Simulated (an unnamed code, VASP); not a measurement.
**SnC2 in VASP and in the unnamed code**

```
CELL_PARAMETERS angstrom
-1.97076 1.97076 3.23307
1.97076 -1.97076 3.23307
1.97076 1.97076 -3.23307
ATOMIC_POSITIONS crystal
Sn 0.00000 0.00000 0.00000
C 0.59753 0.59753 0.00000
C 0.40247 0.40247 0.00000
```

The cell comes from a database or a generator and needn't be the stable form of this composition.

Alike in both runs: functional LDA; k mesh 12 × 12 × 12; occupations gaussian, width 0.02 eV; no spin polarisation.

The unnamed code relaxed the structure, and its values are those at the end. VASP's run is a single point on that final structure, the one shown.

```csv
,VASP,unnamed code
version,VASP 6.6.1,unnamed code
potentials or method,"VASP PAW LDA potentials, release 64 (Sn_d, C)","scalar-relativistic, plane waves, PAW"
plane-wave cutoff (eV),520,420
valence electrons in the cell,22,22
```

The unnamed code gave:

```
gap on the k mesh at the Fermi level (eV) : 0.27
least direct gap on the mesh (eV)         : 1.04
pressure (GPa)                            : 0.0
rms of the force components (eV/Å)        : 0.000
```

Task: Which values does VASP return?

Result: gap on the k mesh at the Fermi level (eV): 0.23; least direct gap on the mesh (eV): 1.01; pressure (GPa): 0.2; rms of the force components (eV/Å): 0.044.

Caveats: spin-orbit coupling is left out, which moves the levels of the heavy elements. A k mesh can miss the band edges. As with any semilocal functional, this LDA gap is likely too small.
